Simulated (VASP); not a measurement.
# PrSi (Fm-3m) in VASP: notebook

The runs below take PrSi through single point, relaxation of cell and atoms, with PBE.

Everything below comes from runs of VASP 6.6.1. Logs are shortened: lines on timing, memory, paths and dates and some standing lists are left out, and cuts for length are marked.

## Step 1: The cell of the first run

The structure is cubic, space group Fm-3m (No. 225). The conventional cell has a = 5.342 Å, b = 5.342 Å, c = 5.342 Å, α = 90.00°, β = 90.00°, γ = 90.00°. Pr (site symmetry m-3m) has 6 Si at 2.67 Å within 3.5 Å. Si (site symmetry m-3m) has 6 Pr at 2.67 Å within 3.5 Å.

The cell was generated, and may not be a known phase.

## Step 2: Single point, PBE

INCAR reads:

```
SYSTEM = PrSi
ALGO = Normal ; EDIFF = 1E-6
ENCUT = 500 ; GGA = PE
GGA_COMPAT = .False. ; ISIF = 2
ISMEAR = 0 ; LASPH = .True.
LCHARG = .False. ; LMAXMIX = 6
LREAL = .False. ; LWAVE = .False.
NBANDS = 14 ; NELM = 200
PREC = Accurate ; SIGMA = 0.1
```

KPOINTS reads:

```
k-points
0
Gamma
  6 6 6
  0 0 0
```

POSCAR reads:

```
PrSi
1.0
    0.0000000000      2.6710801800      2.6710801800
    2.6710801800      0.0000000000      2.6710801800
    2.6710801800      2.6710801800      0.0000000000
Pr Si
1 1
Direct
    0.5000000000      0.5000000000      0.5000000000
    0.0000000000      0.0000000000      0.0000000000
```

Potentials or basis: VASP PAW PBE potentials, release 64 (Pr_3, Si), 4f in core.

Run with:

```
$ cat potpaw_PBE.64/Pr_3/POTCAR potpaw_PBE.64/Si/POTCAR > POTCAR
$ mpirun -np 1 vasp_std > vasp.out
```

OUTCAR:

```text
SYSTEM = PrSi
   EDIFF = 1E-6
   ENCUT = 500
   GGA = PE
   ISIF = 2
   ISMEAR = 0
   LASPH = .True.
   LREAL = .False.
   NELM = 200
   PREC = Accurate

 ion  position               nearest neighbor table
   1  0.500  0.500  0.500-   2 2.67   2 2.67   2 2.67   2 2.67   2 2.67   2 2.67
   2  0.000  0.000  0.000-   1 2.67   1 2.67   1 2.67   1 2.67   1 2.67   1 2.67

  LATTYP: Found a face centered cubic cell.
 ALAT       =     5.3421603600

  Lattice vectors:

 A1 = (   0.0000000000,   2.6710801800,   2.6710801800)
 A2 = (   2.6710801800,   0.0000000000,   2.6710801800)
 A3 = (   2.6710801800,   2.6710801800,   0.0000000000)

Analysis of symmetry for initial positions (statically):
=====================================================================
 Subroutine PRICEL returns:
 Original cell was already a primitive cell.

 Routine SETGRP: Setting up the symmetry group for a
 face centered cubic supercell.

 Subroutine GETGRP returns: Found 48 space group operations
 (whereof 48 operations were pure point group operations)
 out of a pool of 48 trial point group operations.

The static configuration has the point symmetry O_h .

Analysis of symmetry for dynamics (positions and initial velocities):
=====================================================================
 Subroutine PRICEL returns:
 Original cell was already a primitive cell.

 Routine SETGRP: Setting up the symmetry group for a
 face centered cubic supercell.

 Subroutine GETGRP returns: Found 48 space group operations
 (whereof 48 operations were pure point group operations)
 out of a pool of 48 trial point group operations.

The dynamic configuration has the point symmetry O_h .

 Subroutine INISYM returns: Found 48 space group operations
 (whereof 48 operations are pure point group operations),
 and found     1 'primitive' translations

----------------------------------------------------------------------------------------

                                     Primitive cell

  volume of cell :      38.1145

  direct lattice vectors                    reciprocal lattice vectors
     0.000000000  2.671080180  2.671080180    -0.187190188  0.187190188  0.187190188
     2.671080180  0.000000000  2.671080180     0.187190188 -0.187190188  0.187190188
     2.671080180  2.671080180  0.000000000     0.187190188  0.187190188 -0.187190188

  length of vectors
     3.777477817  3.777477817  3.777477817     0.324222916  0.324222916  0.324222916

  position of ions in fractional coordinates (direct lattice)
     0.500000000  0.500000000  0.500000000
     0.000000000  0.000000000  0.000000000

  ion indices of the primitive-cell ions
   primitive index   ion index
                 1           1
                 2           2

----------------------------------------------------------------------------------------

 KPOINTS: k-points

Automatic generation of k-mesh.
 Grid dimensions read from file:
 generate k-points for:    6    6    6

 Generating k-lattice:

  Cartesian coordinates                     Fractional coordinates (reciprocal lattice)
    -0.031198365  0.031198365  0.031198365     0.166666667  0.000000000  0.000000000
     0.031198365 -0.031198365  0.031198365     0.000000000  0.166666667  0.000000000
     0.031198365  0.031198365 -0.031198365     0.000000000  0.000000000  0.166666667

  Length of vectors
     0.054037153  0.054037153  0.054037153

  Shift w.r.t. Gamma in fractional coordinates (k-lattice)
     0.000000000  0.000000000  0.000000000

 Subroutine IBZKPT returns following result:
 ===========================================

 Found     16 irreducible k-points:

 Following reciprocal coordinates:
            Coordinates               Weight
  0.000000  0.000000  0.000000      1.000000
  0.166667  0.000000  0.000000      8.000000
  0.333333  0.000000  0.000000      8.000000
  0.500000  0.000000  0.000000      4.000000
  0.166667  0.166667  0.000000      6.000000
  0.333333  0.166667  0.000000     24.000000
[... 8 lines left out ...]
 -0.333333  0.333333  0.166667     24.000000
 -0.333333  0.500000  0.166667     12.000000
   k-points           NKPTS =     16   k-points in BZ     NKDIM =     16   number of bands    NBANDS=     14
   number of dos      NEDOS =    301   number of ions     NIONS =      2
   total plane-waves  NPLWV =  21952
   dimension x,y,z NGX =    28 NGY =   28 NGZ =   28
   dimension x,y,z NGXF=    56 NGYF=   56 NGZF=   56
   ions per type =               1   1
   NGX,Y,Z   is equivalent  to a cutoff of  12.32, 12.32, 12.32 a.u.
   NGXF,Y,Z  is equivalent  to a cutoff of  24.65, 24.65, 24.65 a.u.
 SYSTEM =  PrSi
   PREC   = accura    normal or accurate (medium, high low for compatibility)
   ISTART =      0    job   : 0-new  1-cont  2-samecut
   ICHARG =      2    charge: 1-file 2-atom 10-const
   ISPIN  =      1    spin polarized calculation?
   LNONCOLLINEAR =      F non collinear calculations
   LSORBIT =      F    spin-orbit coupling
   LASPH  =      T    aspherical Exc in radial PAW
   ENCUT  =  500.0 eV  36.75 Ry    6.06 a.u.   6.89  6.89  6.89*2*pi/ulx,y,z
   NELM   =    200;   NELMIN=  2; NELMDL= -5     # of ELM steps
   EDIFF  = 0.1E-05   stopping-criterion for ELM
   LREAL  =      F    real-space projection
[... 7 lines left out ...]
   TEBEG  =    0.0;   TEEND  =   0.0 temperature during run
   PSTRESS=    0.0 pullay stress
   NELECT =      15.0000    total number of electrons
   NUPDOWN=      -1.0000    fix difference up-down
   EMIN   =  10.00;   EMAX   =-10.00  energy-range for DOS
   EFERMI =   0.00;   METHOD = LEGACY
   ISMEAR =     0;   SIGMA  =   0.10  broadening in eV -4-tet -1-fermi 0-gaus
   EFERMI_NEDOS =   21; number of points for ismear=-14 and -15
   IALGO  =     38    algorithm
   IMIX   =      4    mixing-type and parameters
     AMIX     =   0.40;   BMIX     =  1.00
     AMIX_MAG =   1.60;   BMIX_MAG =  1.00
  volume/ion in A,a.u.               =      19.06       128.60
  Fermi-wavevector in a.u.,A,eV,Ry     =   1.199706  2.267116 19.582805  1.439296
  Thomas-Fermi vector in A             =   2.335562
   LORBIT       =      0    0 simple, 1 ext, 2 COOP (PROOUT), +10 PAW based schemes
   GGA     = PE    functional components
   LHFCALC =     F    Hartree Fock is set to
   AEXX    =    0.0000 exact exchange contribution
   IVDW    =     0    specifies the selected vdW correction
   LEPSILON=     F    determine dielectric tensor
   LRPA    =     F    only Hartree local field effects (RPA)
 non-spin polarized calculation
 Gauss-broadening in eV      SIGMA  =   0.10
  energy-cutoff  :      500.00
  volume of cell :       38.11
 maximum number of plane-waves:       982
   NGX = 13   NGY = 13   NGZ = 13

 number of electron      15.0000000 magnetization

 Free energy of the ion-electron system (eV)
  ---------------------------------------------------
  ext. energy  EPLUGINS =         0.00000000
  ---------------------------------------------------
  free energy    TOTEN  =        -9.07408906 eV

  energy without entropy =       -9.07056054  energy(sigma->0) =       -9.07232480

 E-fermi :   6.1500     XC(G=0): -11.2876

 val. band max:        6.0151446574   @ k =  -0.3333   0.3333   0.0000
 cond. band min:       6.1571656978   @ k =   0.1667   0.0000   0.0000
 fundamental gap:      0.1420210404
 Fermi energy:         6.1500184148

 k-point     1 :       0.0000    0.0000    0.0000
  band No.  band energies     occupation
      1     -28.0452      2.00000
      2      -9.8258      2.00000
      3      -9.8258      2.00000
      4      -9.8258      2.00000
      5      -1.9170      2.00000
      6       7.5216      0.00000
      7       7.5216      0.00000
      8       7.5216      0.00000
      9       8.7873      0.00000
     10       8.7873      0.00000
     11       9.2001      0.00000
     12       9.2001      0.00000
     13       9.2001      0.00000
     14      14.2377      0.00000

 k-point     2 :       0.1667    0.0000    0.0000
  band No.  band energies     occupation
      1     -28.0074      2.00000
      2     -10.2695      2.00000
      3      -9.8607      2.00000
      4      -9.8607      2.00000
      5      -1.1367      2.00000
      6       6.1572      0.91949
      7       6.5284      0.00000
      8       6.5284      0.00000
      9       8.3512      0.00000
     10       8.3512      0.00000
     11       9.4273      0.00000
     12      12.0950      0.00000
     13      12.0950      0.00000
     14      15.9043      0.00000

 k-point     3 :       0.3333    0.0000    0.0000
  band No.  band energies     occupation
      1     -27.9305      2.00000
      2     -11.0174      2.00000
      3      -9.9289      2.00000
      4      -9.9289      2.00000
      5       0.5327      2.00000
      6       4.1715      2.00000
      7       5.1382      2.00000
      8       5.1382      2.00000
      9      10.1270      0.00000
     10      10.1627      0.00000
     11      10.1627      0.00000
     12      15.8508      0.00000
     13      15.8508      0.00000
     14      16.0379      0.00000

 k-point     4 :       0.5000    0.0000    0.0000
  band No.  band energies     occupation
      1     -27.8914      2.00000
      2     -11.3446      2.00000
      3      -9.9622      2.00000
      4      -9.9622      2.00000
      5       2.0720      2.00000
      6       2.5914      2.00000
      7       4.6617      2.00000
      8       4.6617      2.00000
      9      11.5645      0.00000
     10      12.0576      0.00000
     11      12.0576      0.00000
     12      13.4124      0.00000
     13      15.0895      0.00000
     14      15.0895      0.00000

 k-point     5 :       0.1667    0.1667    0.0000
  band No.  band energies     occupation
      1     -27.9951      2.00000
      2     -10.2423      2.00000
      3      -9.9508      2.00000
      4      -9.9508      2.00000
      5      -0.9993      2.00000
      6       5.3042      2.00000
      7       6.5736      0.00000
      8       7.3748      0.00000
      9       7.3748      0.00000
     10       9.1537      0.00000
     11      10.8000      0.00000
[... 140 lines left out ...]
 k-point    14 :       0.5000    0.3333    0.1667
  band No.  band energies     occupation
      1     -27.8811      2.00000
      2     -10.9248      2.00000
      3     -10.3733      2.00000
      4     -10.1096      2.00000
      5       0.1473      2.00000
      6       4.3543      2.00000
      7       5.5059      2.00000
      8       5.8534      1.99997
      9       9.0899      0.00000
     10      12.1060      0.00000
     11      12.7764      0.00000
     12      13.0928      0.00000
     13      14.8836      0.00000
     14      17.8253      0.00000

 k-point    15 :      -0.3333    0.3333    0.1667
  band No.  band energies     occupation
      1     -27.8556      2.00000
      2     -10.9527      2.00000
      3     -10.5241      2.00000
      4     -10.2025      2.00000
      5       0.2435      2.00000
      6       4.2593      2.00000
      7       5.7657      2.00000
      8       5.7929      2.00000
      9      10.3019      0.00000
     10      10.4827      0.00000
     11      13.0826      0.00000
     12      14.6988      0.00000
     13      15.1106      0.00000
     14      16.7745      0.00000

 k-point    16 :      -0.3333    0.5000    0.1667
  band No.  band energies     occupation
      1     -27.8439      2.00000
      2     -10.8740      2.00000
      3     -10.5050      2.00000
      4     -10.3846      2.00000
      5      -0.4662      2.00000
      6       5.3260      2.00000
      7       5.7444      2.00000
      8       6.3253      0.01319
      9       9.5703      0.00000
     10      12.0985      0.00000
     11      12.4452      0.00000
     12      13.5283      0.00000
     13      14.8066      0.00000
     14      18.4367      0.00000

------------------------ aborting loop because EDIFF is reached ----------------------------------------

  FORCE on cell =-STRESS in cart. coord.  units (eV):
  Direction    XX          YY          ZZ          XY          YZ          ZX
  --------------------------------------------------------------------------------------
  -------------------------------------------------------------------------------------
  Total       10.9204801     10.9204801     10.9204801     -0.0000000     -0.0000000      0.0000000
  in kB      459.0516414    459.0516414    459.0516414     -0.0000000     -0.0000000      0.0000000
  external PRESSURE =     459.0516414 kB  Pullay stress =       0.0000000 kB

 VOLUME and BASIS-vectors are now :
 -----------------------------------------------------------------------------
  energy-cutoff  :      500.00
  volume of cell :       38.11
      direct lattice vectors                 reciprocal lattice vectors
     0.000000000  2.671080180  2.671080180    -0.187190188  0.187190188  0.187190188
     2.671080180  0.000000000  2.671080180     0.187190188 -0.187190188  0.187190188
     2.671080180  2.671080180  0.000000000     0.187190188  0.187190188 -0.187190188

 POSITION                                       TOTAL-FORCE (eV/Angst)
 -----------------------------------------------------------------------------------
      2.67108      2.67108      2.67108         0.000000     -0.000000     -0.000000
      0.00000      0.00000      0.00000        -0.000000      0.000000      0.000000
 -----------------------------------------------------------------------------------
    total drift:                                0.000000      0.000000      0.000000

  FREE ENERGIE OF THE ION-ELECTRON SYSTEM (eV)
  ---------------------------------------------------
  free  energy   TOTEN  =        -9.0740890615 eV

  energy  without entropy=       -9.0705605406  energy(sigma->0) =       -9.07232480
```

It took 9.7 s on 1 thread of Intel Xeon 8259CL, shared host; peak memory 0.16 GiB.

Results:

```
Free energy            : -9.0741 eV
Pressure               : 45.9 GPa
Band gap on the k mesh : zero (an odd number of electrons rules out a gap without spin polarisation)
```

Levels at points of the mesh, in eV from the Fermi level:
| k point | band 4 | band 5 | band 6 | band 7 | band 8 | band 9 | band 10 | band 11 |
| --- | --- | --- | --- | --- | --- | --- | --- | --- |
| (0.00, 0.00, 0.00) | -15.98 | -8.07 | 1.37 | 1.37 | 1.37 | 2.64 | 2.64 | 3.05 |
| (0.50, 0.00, 0.00) | -16.11 | -4.08 | -3.56 | -1.49 | -1.49 | 5.41 | 5.91 | 5.91 |
| (0.50, 0.50, 0.00) | -16.46 | -7.36 | -1.30 | 0.76 | 2.43 | 2.43 | 4.43 | 7.34 |

Caveat: the cell stands under pressure; spin-orbit coupling is left out, which moves the levels of the heavy elements; the 4f electrons are frozen in the core, so they carry no moment and show no levels; an odd number of electrons without spin polarisation forces a metal; a magnetic or distorted state may lie lower.

[end of part 1 of 2]

The gap in the log of VASP goes by the Fermi energy; the results here count the filled bands.